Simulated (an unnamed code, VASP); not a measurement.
# Cross-check of Al2O3 (glassy Al2O3) between VASP and the unnamed code, part 2 of 2

Wanted: the spread between two codes on one cell, functional and k mesh. Of the first pair: The structure shown is the start of the unnamed-code relaxation below; VASP solves that cell, so the two are compared at the walk's first step.

VASP 6.6.1 and the unnamed code.

So far. Step 3 (VASP: single point, PBE, start cell, pair 1): The run ends at a pressure of -0.11 GPa, with forces up to 0.66 eV/Å.

### 6. VASP: single point, PBE, relaxed atoms in a fixed cell, pair 2

Level of this step: PBE, spin-polarised from a ferromagnetic start; plane waves and PAW (Al, O) (VASP).

The same cell, functional, mesh and smearing now go to VASP, with its own data sets.

Input file INCAR:

```
SYSTEM = Al2O3
PREC = Accurate
ENCUT = 520
EDIFF = 1E-06
NELM = 200
ISMEAR = -1
SIGMA = 0.01
LREAL = Auto
ALGO = Normal
GGA = PE
NELECT = 863
NBANDS = 557
ISPIN = 2
MAGMOM = -0 -0 0 -0 0 -0 -0 -0 -0 0 -0 0 -0 -0 -0 -0 0 -0 0 -0 -0 0 0 -0 -0 0 -0 -0 -0 -0 -0 -0 0 -0 0 -0 -0 -0 0 -0 0 -0 0 -0 -0 -0 -0 -0 -0 0 -0 0 0 0 -0 -0 0 0 -0 0 -0 -0 -0 -0 -0 0 -0 -0 -0 -0 -0 -0 0 0 0 0.01 0 0 0.19 0 0 0.01 0 0 0 0 -0 0 0.01 0 0.01 0 0 0 0 0 0 0 0 -0 0 0 0 0 0 0 0 0.02 0 0 0 0 0.01 -0 0 0 0 0 -0 0 0 0 0 0 0 0 -0 0 0 0 0 0 0 0 0 0 0 0 0 0 0 0.01 0 0 0 0 0 0 0 -0 0 0 0 0 0.14 0 0.04 0.04 0 0.01 0.02 -0 0.01 0.01 0 0.01 0 0.06 0.11 0.01 0.02 0 0 0 0 0 0 0 0 0
LORBIT = 11
LWAVE = .FALSE.
LCHARG = .FALSE.
ISIF = 2
LASPH = .TRUE.
GGA_COMPAT = .FALSE.
```

Input file POSCAR:

```
Al2O3
1.0
   12.5958000000      0.0000000000      0.0000000000
    0.0000000000     12.5958000000      0.0000000000
    0.0000000000      0.0000000000     12.5958000000
Al O
72 108
Direct
    0.1061600000      0.3476300000      0.8368400000
    0.6279200000      0.6758600000      0.2410400000
    0.8636500000      0.3595900000      0.7573300000
    0.9257100000      0.4151100000      0.9835400000
    0.4728600000      0.6575100000      0.4039900000
    0.2295600000      0.5724400000      0.7757700000
    0.9529900000      0.8020700000      0.6786800000
    0.3188800000      0.5358300000      0.0121600000
    0.5350600000      0.6605700000      0.9557400000
    0.8133100000      0.5314200000      0.3227900000
    0.2301500000      0.1242900000      0.8159400000
    0.3147500000      0.9291800000      0.1256300000
    0.0030700000      0.1467000000      0.7295500000
    0.1448300000      0.9280100000      0.9577400000
    0.4340100000      0.2440300000      0.7926800000
    0.1154800000      0.4113200000      0.4879700000
    0.4495700000      0.0833500000      0.5326200000
    0.5151200000      0.4104600000      0.9714300000
    0.8134400000      0.5830400000      0.6845200000
    0.9301500000      0.0626000000      0.4850400000
    0.6780100000      0.5358400000      0.8480600000
    0.1079100000      0.6275500000      0.4419300000
    0.6759100000      0.1825000000      0.7757800000
    0.7859500000      0.1585400000      0.5949700000
    0.5547500000      0.8697500000      0.0947900000
    0.6008100000      0.3938700000      0.6942600000
    0.1848900000      0.7619200000      0.6342400000
    0.9133700000      0.9455700000      0.8842800000
    0.8909400000      0.7435900000      0.3591100000
    0.4144900000      0.1498400000      0.1885800000
[... 144 atom lines left out ...]
    0.2051600000      0.8865800000      0.3972400000
    0.8770700000      0.7282900000      0.2214900000
    0.4630700000      0.8438500000      0.2028000000
    0.0109500000      0.0930700000      0.1426400000
    0.0076600000      0.9249000000      0.9926700000
    0.0689400000      0.8382400000      0.6046000000
```

Input file KPOINTS:

```
Automatic mesh
0
Gamma
1 1 1
0 0 0
```

Potentials, in the order of the species: Al and O (PBE family, release 64).

Started as:

```sh
$ export OMP_NUM_THREADS=3
$ mpirun -np 1 vasp_gam
```

The log of the run:

```text
[... set-up lines as in an earlier step ...]
 entering main loop
       N       E                     dE             d eps       ncg     rms          rms(c)
DAV:   1     0.733360259876E+04    0.73336E+04   -0.50462E+05  2260   0.152E+03
DAV:   2    -0.852264720551E+03   -0.81859E+04   -0.79016E+04  2742   0.363E+02
DAV:   3    -0.150079129445E+04   -0.64853E+03   -0.64323E+03  2616   0.107E+02
DAV:   4    -0.151271278613E+04   -0.11921E+02   -0.11871E+02  2616   0.159E+01
DAV:   5    -0.151293535958E+04   -0.22257E+00   -0.22223E+00  2600   0.211E+00BRMIX: very serious problems
 the old and the new charge density differ
 old charge density:   864.00000 new  863.00000
    0.817E+01
DAV:   6    -0.132687479336E+04    0.18606E+03   -0.81013E+02  2496   0.364E+01    0.303E+01
DAV:   7    -0.132635533482E+04    0.51946E+00   -0.28219E+01  2768   0.774E+00    0.175E+01
DAV:   8    -0.132628605539E+04    0.69279E-01   -0.90008E+00  3168   0.573E+00    0.123E+01
DAV:   9    -0.132567728822E+04    0.60877E+00   -0.24686E+00  2824   0.328E+00    0.598E+00
[...]
DAV:  54    -0.132586808683E+04    0.13411E-05   -0.10010E-05  1816   0.430E-03    0.244E-02
DAV:  55    -0.132586808556E+04    0.12646E-05   -0.56592E-06  2120   0.408E-03    0.138E-02
DAV:  56    -0.132586808529E+04    0.27477E-06   -0.13623E-06  1608   0.223E-03
   1 F= -.13258681E+04 E0= -.13258617E+04  d E =-.128424E-01  mag=    -0.9998
```

From OUTCAR (step 6):

```text
 magnetization (x)
# of ion       s       p       d       tot
------------------------------------------
    1        0.000   0.000   0.000   0.000
    2        0.000   0.000   0.000   0.000
    3       -0.000   0.000   0.000  -0.000
    4        0.000   0.000   0.000   0.000
    5        0.000  -0.000   0.000  -0.000
    6        0.000   0.000   0.000   0.000
[...]
178       -0.000  -0.000   0.000  -0.000
  179       -0.000  -0.002   0.000  -0.003
  180        0.000  -0.001   0.000  -0.001
--------------------------------------------------
tot         -0.008  -0.818   0.000  -0.827
```

The run ends at a pressure of -0.12 GPa, with forces up to 0.049 eV/Å.

### 7. Side by side

What differs besides the data sets and the points named for the pairs above, as far as they apply: site moments are counted in spheres of each program's own size. Total energies have different zeros and are not compared.

Both answers:

```
           quantity  unnamed  VASP  difference
  total moment (μB)   -1.00  -1.00        0.00
 moment on O79 (μB)   -0.19  -0.20       +0.01
moment on O155 (μB)   -0.14  -0.14       +0.01
moment on O169 (μB)   -0.11  -0.12        0.00
moment on O168 (μB)   -0.06  -0.06        0.00
```

The largest component of a force difference here is 25 meV/Å. Without spin-orbit coupling the overall direction of the spins is arbitrary; the signs of the unnamed code's moments are turned here to match VASP's. The cell carries a charge of +1 e against a uniform background, so its pressure also hangs on how the neutralising background is counted, and in a defect's cell a gap may be the spacing between its levels.

### 8. Results

```
r.m.s. force difference (single point, PBE, start cell, pair 1)                       : 7.7 meV/Å
difference in total moment (single point, PBE, relaxed atoms in a fixed cell, pair 2) : 1.8e-4 μB
r.m.s. force difference (single point, PBE, relaxed atoms in a fixed cell, pair 2)    : 7.7 meV/Å
```

In words: The r.m.s. force difference is 7.7 meV/Å (single point, PBE, relaxed atoms in a fixed cell, pair 2), within the 12 meV/Å picked in this series as the mark of a large difference. How closely two codes agree says nothing of how well the functional describes the real material.

[Lines on the potential files, build, host, timing and source positions are cut from VASP's logs without a mark.]

[Logs are printed without paths, hosts, clocks, repeated set-up lines and the standing remarks that a program may print on its own settings, such as how far it seeks lower states.]

[Hosts, paths, dates, database ids (printed as entryN), source tags and the programs' standing remarks are cut or masked in the printed files.]

[VASP runs that did not converge can be left out without a line of their own.]
